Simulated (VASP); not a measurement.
Output of a VASP run:

File OSZICAR:
```
       N       E                     dE             d eps       ncg     rms          rms(c)
DAV:   1     0.381660894663E+03    0.38166E+03   -0.15304E+04  3020   0.272E+03
DAV:   2     0.584265877915E+02   -0.32323E+03   -0.31103E+03  2686   0.774E+02
DAV:   3    -0.105536292267E+02   -0.68980E+02   -0.67342E+02  2856   0.211E+02
DAV:   4    -0.163669958733E+02   -0.58134E+01   -0.57846E+01  3728   0.653E+01
DAV:   5    -0.165529401205E+02   -0.18594E+00   -0.18569E+00  3528   0.116E+01    0.590E+00
DAV:   6    -0.161266336279E+02    0.42631E+00   -0.66635E-01  3980   0.136E+01    0.318E+00
DAV:   7    -0.160334691641E+02    0.93164E-01   -0.61857E-01  3382   0.519E+00    0.790E-01
DAV:   8    -0.160352844501E+02   -0.18153E-02   -0.76944E-02  3160   0.254E+00    0.462E-01
DAV:   9    -0.160349526894E+02    0.33176E-03   -0.79295E-03  3908   0.533E-01    0.230E-01
DAV:  10    -0.160350213569E+02   -0.68667E-04   -0.60527E-04  3490   0.190E-01    0.498E-02
DAV:  11    -0.160350400394E+02   -0.18683E-04   -0.81122E-05  3234   0.109E-01    0.147E-02
DAV:  12    -0.160350418135E+02   -0.17740E-05   -0.18743E-05  3384   0.536E-02    0.694E-03
DAV:  13    -0.160350428707E+02   -0.10573E-05   -0.41775E-06  2648   0.173E-02    0.195E-03
DAV:  14    -0.160350429002E+02   -0.29462E-07   -0.44572E-07  1888   0.600E-03
   1 F= -.16035043E+02 E0= -.16035043E+02  d E =-.222145E-08  mag=    -0.0000     0.0000     0.0000
       N       E                     dE             ncg
       N       E                     dE             ncg
```

File OUTCAR:
```
------------------------ aborting loop because EDIFF is reached ----------------------------------------
  FORCE on cell =-STRESS in cart. coord.  units (eV):
  Direction    XX          YY          ZZ          XY          YZ          ZX
  --------------------------------------------------------------------------------------
  Total       -0.0430384     -0.0430384     -0.0445124      0.0000000      0.0000000      0.0000000
  in kB       -0.8414457     -0.8414457     -0.8702644      0.0000000      0.0000000      0.0000000
  external PRESSURE =      -0.8510519 kB  Pullay stress =       0.0000000 kB
  volume of cell :       81.95
      direct lattice vectors                 reciprocal lattice vectors
     4.329788703  0.000000000  0.000000000     0.230958153  0.133343747  0.000000000
    -2.164894352  3.749707146  0.000000000     0.000000000  0.266687493  0.000000000
     0.000000000  0.000000000  5.047504172     0.000000000  0.000000000  0.198117716
 POSITION                                       TOTAL-FORCE (eV/Angst)
 -----------------------------------------------------------------------------------
     -0.00000      2.49981      0.00396         0.000000     -0.000000     -0.009882
      0.00000      0.00000      2.74637        -0.000000     -0.000000      0.005919
      2.16490      1.24990      2.26620         0.000000      0.000000      0.019558
      0.00000      0.00000      4.47222        -0.000000     -0.000000     -0.015595
 -----------------------------------------------------------------------------------
    total drift:                               -0.000087      0.000050     -0.000401
  FREE ENERGIE OF THE ION-ELECTRON SYSTEM (eV)
  ---------------------------------------------------
  free  energy   TOTEN  =       -16.0350429002 eV

  energy  without entropy=      -16.0350428980  energy(sigma->0) =      -16.03504290

 Ion:    1  E_soc:     -0.3975527

 Ion:    2  E_soc:     -0.0123093

 Ion:    3  E_soc:     -0.0193905

 Ion:    4  E_soc:      0.0000001
```
(Selected blocks of OUTCAR.)

**POSCAR**
```
BaGaGeH
1
    4.3297887029     0.0000000000     0.0000000000
   -2.1648943515     3.7497071462    -0.0000000000
    0.0000000000    -0.0000000000     5.0475041722
Ba Ga Ge H
1 1 1 1
Direct
  0.3333330000   0.6666670000   0.0007842918
  0.0000000000   0.0000000000   0.5441049567
  0.6666670000   0.3333330000   0.4489753186
  0.0000000000   0.0000000000   0.8860254330
```

### Question
Write an INCAR and KPOINTS that could have produced this output.

### Answer
One answer among several that fit: the input of the run itself, PBEsol GGA with spin-orbit coupling, plane waves, VASP's PBE PAW potentials (set 64).

### KPOINTS
```
K-points
0
gamma
  5 5 4
```

File KPOINTS_OPT:
```
k-points along high-symmetry lines
5
Line-mode
Reciprocal
  0.000000   0.000000   0.000000 ! GAMMA
  0.500000   0.000000   0.000000 ! M

  0.500000   0.000000   0.000000 ! M
  0.333333   0.333333   0.000000 ! K

  0.333333   0.333333   0.000000 ! K
  0.000000   0.000000   0.000000 ! GAMMA

  0.000000   0.000000   0.000000 ! GAMMA
  0.000000   0.000000   0.500000 ! A

  0.000000   0.000000   0.500000 ! A
  0.500000   0.000000   0.500000 ! L

  0.500000   0.000000   0.500000 ! L
  0.333333   0.333333   0.500000 ! H

  0.333333   0.333333   0.500000 ! H
  0.000000   0.000000   0.500000 ! A

  0.500000   0.000000   0.500000 ! L
  0.500000   0.000000   0.000000 ! M

  0.333333   0.333333   0.500000 ! H
  0.333333   0.333333   0.000000 ! K
```

**INCAR**
```
PREC=Accurate
EDIFF=1E-6
LSORBIT=.TRUE.
LMAXMIX=4   # l cut-off of mixed one-centre charges
ALGO=Normal   # blocked Davidson
NELM=100   # most electronic steps
LCHARG=.FALSE.
LASPH=.TRUE.
ENCUT=400   # plane-wave cut-off (eV)
SYSTEM=BaGaGeH
ISMEAR=0
GGA_COMPAT=.FALSE.
SIGMA=0.05
MAGMOM=0 0 0 0 0 0 0 0 0 0 0 0
GGA=PS
LWAVE=.FALSE.
LREAL=.FALSE.   # projection in real space or not
```

POTCAR, in this order: Ba_sv Ga_d Ge_d H (PBE.64 set). Program: vasp_ncl.

The structure comes from a computed database's BaGaGeH entry (P3m1); how it stands against other phases isn't given here. It was relaxed first, which changed the volume by -6 %.
